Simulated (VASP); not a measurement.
Runs of VASP 6.6.1 on CaMg. All rows change the cell; the cell of one of them follows. It takes space group Fm-3m (No. 225, cubic). Conventional cell: a = 6.598 Å, b = 6.598 Å, c = 6.598 Å, α = 90.00°, β = 90.00°, γ = 90.00°. Around Ca (site symmetry m-3m) lie 6 Mg at 3.30 Å. Around Mg (site symmetry m-3m) lie 6 Ca at 3.30 Å. The cell was built by a generator and needn't be a form met in nature.

```tsv
task	cell	k mesh	cutoff (eV)	gap on the mesh (eV)	pressure (GPa)	relaxed volume (Å³/atom)
single point	species swapped into the AgF type (Fm-3m, No. 225)	14 × 14 × 14	520	none	0.0	-
single point	species swapped into the AgF type (Fm-3m, No. 225)	6 × 6 × 6	520	none	0.0	-
relaxation of cell and atoms	relaxed from: species swapped into the AgF type (Fm-3m, No. 225)	14 × 14 × 14	600	none	0.0	(a)
relaxation of cell and atoms	relaxed from: species swapped into the AgF type (Fm-3m, No. 225)	6 × 6 × 6	600	none	0.0	35.99
```

Alike in all rows: level PBE; potentials or basis VASP PAW PBE potentials, release 64 (Ca_sv, Mg); no spin polarisation; smearing gaussian 0.1 eV.

Q: Estimate the missing entries.

A: (a) 35.92.

Caveats: the volume moved by over 15 % at a fixed basis, so the end points are rough (some runs).

A gap of «none» marks a metal or a gap under the smearing width.

Wall time of the runs with 2 atoms in the input: PBE single point (2 runs), 9 to 71 s each; PBE cell relaxation (2 runs), 39 s to 1.7 min each. They ran on one MPI rank of Intel Xeon 6975P-C (Granite Rapids). Launch command: `mpirun -np 1 vasp_std > vasp.out`. Each time covers all that its run computed. The hosts were shared, so the times are rough.
